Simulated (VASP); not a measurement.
All values below come from PBE GGA, VASP's PBE PAW potentials (set 64) (plane waves; VASP 6.6.1).

VASP ran on this input.

INCAR:
```
SYSTEM = BaF2
PREC = Accurate
ENCUT = 400
EDIFF = 1E-6
NELM = 100
ALGO = Normal
LREAL = .FALSE.
LASPH = .TRUE.
ISMEAR = 0
SIGMA = 0.02
GGA = PE
LMAXMIX = 4
LWAVE = .FALSE.
LCHARG = .FALSE.
ISIF = 2
```

File POSCAR:
```
BaF2
6.225730
  0.0000000000   0.5000000000   0.5000000000
  0.5000000000   0.0000000000   0.5000000000
  0.5000000000   0.5000000000   0.0000000000
Ba F
1 2
Cart
 -0.0020035000  -0.0043495000   0.0014410000
  0.2504035000   0.2548185000   0.2496970000
  0.7516000000   0.7495310000   0.7488620000
```

KPOINTS:
```
Automatic mesh
0
Gamma
6 6 6
0 0 0
```

POTCAR, in this order: Ba_sv F (PBE.64 set). Program: vasp_std.

At this cut-off the stress carries a Pulay error, which pulls relaxed volumes low.

Question: What does the run give for the energy per atom (σ→0), pressure, largest force?

Answer: 
```json
{
  "energy per atom (σ→0)": "-5.716 eV/atom",
  "pressure": "-4.34 GPa",
  "largest_force": "0.172 eV/Å"
}
```

**OSZICAR**
```
...
DAV:   7    -0.171234161984E+02    0.96744E-02   -0.33218E-01  4728   0.506E+00    0.220E+00
DAV:   8    -0.171364630236E+02   -0.13047E-01   -0.54052E-02  4048   0.272E+00    0.264E-01
DAV:   9    -0.171446479332E+02   -0.81849E-02   -0.14065E-02  4472   0.819E-01    0.149E-01
DAV:  10    -0.171470831144E+02   -0.24352E-02   -0.37780E-03  3656   0.434E-01    0.421E-02
DAV:  11    -0.171470719975E+02    0.11117E-04   -0.37775E-04  4856   0.149E-01    0.191E-02
DAV:  12    -0.171470913909E+02   -0.19393E-04   -0.78699E-05  3584   0.662E-02    0.241E-03
DAV:  13    -0.171470917209E+02   -0.33001E-06   -0.11721E-06  4024   0.858E-03
   1 F= -.17147092E+02 E0= -.17147092E+02  d E =-.102549E-34
```

The structure comes from a computed database's BaF2 entry; how it stands against other phases isn't given here. The cell was not relaxed at this level, atoms are displaced from their ideal sites.
